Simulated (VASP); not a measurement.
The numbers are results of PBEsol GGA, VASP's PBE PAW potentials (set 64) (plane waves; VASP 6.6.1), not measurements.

VASP ran on this input.

### POSCAR
```
MgSe
1
    0.0000000000     2.8216934205     2.8216934205
    2.8216934205    -0.0000000000     2.8216934205
    2.8216934205     2.8216934205     0.0000000000
Mg Se
1 1
Direct
  0.0000000000   0.0000000000   0.0000000000
  0.2500000000   0.2500000000   0.2500000000
```

### INCAR
```
SYSTEM = MgSe
LCHARG = .False.
LMAXMIX = 4
LWAVE = .False.
ALGO = Normal
LREAL = .False.   ! projection in real space or not
SIGMA = 0.05   ! width (eV)
NELM = 100   ! most electronic steps
ENCUT = 500   ! plane-wave cut-off (eV)
GGA = PS   ! PBEsol
ISMEAR = 0
NSW = 40   ! most ionic steps
LASPH = .True.   ! aspherical one-centre terms
PSTRESS = 100
IBRION = 2   ! conjugate gradients
PREC = Accurate
ISIF = 3   ! ions, shape and volume
EDIFF = 1E-6
EDIFFG = -0.02   ! ionic stop
```

File KPOINTS:
```
Automatic
0
Gamma
 8 8 8
```

POTCAR, in this order: Mg Se (PBE.64 set). Program: vasp_std.

The run wrote:

OUTCAR:
```
 ion  position               nearest neighbor table
   1  0.000  0.000  0.000-   2 2.44   2 2.44   2 2.44   2 2.44
   2  0.250  0.250  0.250-   1 2.44   1 2.44   1 2.44   1 2.44
  LATTYP: Found a face centered cubic cell.
 ALAT       =     5.6433868410
 Subroutine PRICEL returns:
 Original cell was already a primitive cell.
 Subroutine GETGRP returns: Found 24 space group operations
The static configuration has the point symmetry T_d .
The dynamic configuration has the point symmetry T_d .
 Subroutine INISYM returns: Found 24 space group operations
 Subroutine IBZKPT returns following result:
 Found     29 irreducible k-points:

 Following reciprocal coordinates:
            Coordinates               Weight
  0.000000  0.000000  0.000000      1.000000
  0.125000  0.000000  0.000000      8.000000
  0.250000  0.000000  0.000000      8.000000
  0.375000  0.000000  0.000000      8.000000
  0.500000  0.000000  0.000000      4.000000
  0.125000  0.125000  0.000000      6.000000
  0.250000  0.125000  0.000000     24.000000
  0.375000  0.125000  0.000000     24.000000
  0.500000  0.125000  0.000000     24.000000
 -0.375000  0.125000  0.000000     24.000000
 -0.250000  0.125000  0.000000     24.000000
 -0.125000  0.125000  0.000000     12.000000
  0.250000  0.250000  0.000000      6.000000
  0.375000  0.250000  0.000000     24.000000
  0.500000  0.250000  0.000000     24.000000
 -0.375000  0.250000  0.000000     24.000000
 -0.250000  0.250000  0.000000     12.000000
  0.375000  0.375000  0.000000      6.000000
  0.500000  0.375000  0.000000     24.000000
 -0.375000  0.375000  0.000000     12.000000
  0.500000  0.500000  0.000000      3.000000
  0.375000  0.250000  0.125000     24.000000
  0.500000  0.250000  0.125000     48.000000
 -0.375000  0.250000  0.125000     24.000000
...
```

### OSZICAR
```
       N       E                     dE             d eps       ncg     rms          rms(c)
DAV:   1     0.245493065205E+02    0.24549E+02   -0.32679E+03   488   0.749E+02
DAV:   2    -0.711601589877E+01   -0.31665E+02   -0.30499E+02   616   0.102E+02
DAV:   3    -0.815252963459E+01   -0.10365E+01   -0.10365E+01   536   0.255E+01
DAV:   4    -0.815669679295E+01   -0.41672E-02   -0.41672E-02   752   0.188E+00
DAV:   5    -0.815670398652E+01   -0.71936E-05   -0.71936E-05   592   0.503E-02    0.316E+00
DAV:   6    -0.785129095429E+01    0.30541E+00   -0.63835E-01   464   0.375E+00    0.200E+00
DAV:   7    -0.780276918430E+01    0.48522E-01   -0.25768E-01   552   0.249E+00    0.101E+00
DAV:   8    -0.780355495729E+01   -0.78577E-03   -0.65761E-03   488   0.599E-01    0.242E-01
DAV:   9    -0.780349997374E+01    0.54984E-04   -0.13566E-04   728   0.846E-02    0.137E-01
DAV:  10    -0.780354338968E+01   -0.43416E-04   -0.16073E-04   496   0.747E-02    0.146E-02
DAV:  11    -0.780354164963E+01    0.17400E-05   -0.22511E-05   536   0.233E-02    0.855E-03
DAV:  12    -0.780354204685E+01   -0.39722E-06   -0.52419E-07   448   0.542E-03
   1 F= -.49990844E+01 E0= -.49990844E+01  d E =-.499908E+01
```

**OUTCAR**
```
------------------------ aborting loop because EDIFF is reached ----------------------------------------
  FORCE on cell =-STRESS in cart. coord.  units (eV):
  Direction    XX          YY          ZZ          XY          YZ          ZX
  --------------------------------------------------------------------------------------
  Total        2.7997196      2.7997196      2.7997196     -0.0000000      0.0000000      0.0000000
  in kB       99.8310535     99.8310535     99.8310535     -0.0000000      0.0000000      0.0000000
  external PRESSURE =      -0.1689465 kB  Pullay stress =     100.0000000 kB
  volume of cell :       44.93
      direct lattice vectors                 reciprocal lattice vectors
     0.000000000  2.821693420  2.821693420    -0.177198556  0.177198556  0.177198556
     2.821693420  0.000000000  2.821693420     0.177198556 -0.177198556  0.177198556
     2.821693420  2.821693420  0.000000000     0.177198556  0.177198556 -0.177198556
 POSITION                                       TOTAL-FORCE (eV/Angst)
 -----------------------------------------------------------------------------------
      0.00000      0.00000      0.00000        -0.000000     -0.000000      0.000000
      1.41085      1.41085      1.41085         0.000000      0.000000      0.000000
 -----------------------------------------------------------------------------------
    total drift:                                0.000000      0.000000      0.000000
  FREE ENERGIE OF THE ION-ELECTRON SYSTEM (eV)
  ---------------------------------------------------
  free  energy   TOTEN  =        -7.8035420468 eV

  energy  without entropy=       -7.8035420468  energy(sigma->0) =       -7.80354205
  enthalpy is  TOTEN    =        -4.9990843734 eV   P V=        2.8044576735

 reached required accuracy - stopping structural energy minimisation
```
(Selected blocks of OUTCAR.)

The structure was generated: MgSe was put into the zinc blende type (F-43m), which need not be its known phase. It was relaxed first under an external pressure of 10 GPa.
